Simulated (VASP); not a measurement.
A convergence study with VASP on Ir (fcc): one setting is varied, all else stays as given below, so the limit is that of these other settings. Each run relaxes cell and ions from the cell shown.

```yaml
crystal:
  lattice:
    - [0.00000, 1.92000, 1.92000]
    - [1.92000, 0.00000, 1.92000]
    - [1.92000, 1.92000, 0.00000]
  atoms:
    - { symbol: Ir, position: [0.00000, 0.00000, 0.00000] }
```

The numbers are results of LDA (Ceperley-Alder, Perdew-Zunger), VASP's LDA PAW potentials (set 64) (plane waves; VASP), not measurements. The tightest run used: 550 eV cut-off, 21×21×21 Γ-centred mesh, first-order Methfessel-Paxton smearing of 0.10 eV, potentials Ir.

```tsv
setting	relaxed volume (Å³/atom)	E (eV/atom)	irreducible k-points
2×2×2 mesh	16.905	-5.9285	3
3×3×3 mesh	14.855	-9.0319	4
4×4×4 mesh	13.572	-10.8509	8
5×5×5 mesh	14.081	-10.0669	10
```

Problem. These are the cheaper rows. Estimate the results at 21×21×21 mesh, and how far the last row shown lies from them.

Solution. 
```json
[
 {"quantity": "relaxed volume (Å³/atom)", "tightest run": "13.928", "last row shown is off by": "0.153"},
 {"quantity": "E (eV/atom)", "tightest run": "-10.3255", "last row shown is off by": "0.2586"}
]
```

The compound is Ir in the fcc structure.
